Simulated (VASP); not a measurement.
VASP runs on C (graphite) share one base input (PBE GGA, plane waves, VASP's PBE PAW potentials (set 64)) and change the settings named in each case.

INCAR:
```
! general
SYSTEM=C
PREC  =Accurate
ENCUT =520   ! plane-wave cut-off (eV)
LREAL =F
LASPH =T

! electronic loop
EDIFF =1E-6   ! SCF stop (eV)
NELM  =100   ! most electronic steps
ALGO  =Normal

! smearing
ISMEAR=1   ! Methfessel-Paxton
SIGMA =0.1

! functional
GGA   =PE   ! PBE

! ions
ISIF  =2   ! forces and stress, cell fixed

! output
LWAVE =F
LCHARG=F
```

File KPOINTS:
```
Automatic mesh
0
Gamma
13 13 4
0 0 0
```

POSCAR:
```
C
1.0
  1.2491160000  -2.1366670000   0.0000000000
  1.2491160000   2.1366670000   0.0000000000
  0.0000000000   0.0000000000   6.8797190000
C
4
Cartesian
  0.0000000000   0.0000000000   1.7199297500
  0.0000000000   0.0000000000   5.1597892500
  1.2491160000   0.7122237578   1.7199297500
  1.3248474048  -0.7122237578   5.1597892500
```

POTCAR, in this order: C (PBE.64 set). Program: vasp_std.

| change | E(σ→0) (eV/atom) | largest force (eV/Å) | −TS (eV) |
|---|---|---|---|
| base run | -9.1754 | 3.825 | 0.0000 |
| ISMEAR = 0, NELECT = 15.5, SIGMA = 0.05 | -9.5522 | 3.839 | -0.0008 |
| ISMEAR = 0, NELECT = 15.9, SIGMA = 0.05 | -9.2688 | 3.768 | -0.0002 |
| ISMEAR = 0, NELECT = 15.98, SIGMA = 0.05 | -9.1957 | 3.824 | -0.0001 |
| ISMEAR = 0, NELECT = 16.02, SIGMA = 0.05 | -9.1522 | 3.804 | -0.0001 |
| ISMEAR = 0, NELECT = 16.1, SIGMA = 0.05 | -9.0525 | 3.645 | -0.0002 |
| ISMEAR = 0, NELECT = 16.5, SIGMA = 0.05 | -8.4875 | 3.104 | -0.0013 |
 Charged cells carry a uniform compensating background. Their total energies depend on the arbitrary zero of the average potential, so the fall in energy as electrons are removed doesn't mean that the charged crystal is more stable.

Left out are runs that ran out of time, are held back, or changed the cell or the kind of run, fixed moments of cells without a moment, rows past the twelfth, gaps on odd meshes, pressures of charged cells and columns that move by less than the noise.

The compound is C in a deliberately distorted graphite structure: the cell is slightly sheared away from hexagonal, and the fourth atom is pushed off its ideal site within its layer, towards a neighbour. Nothing was relaxed, and the large forces come mainly from this displaced atom, not from the charge: the neutral base run has them too.
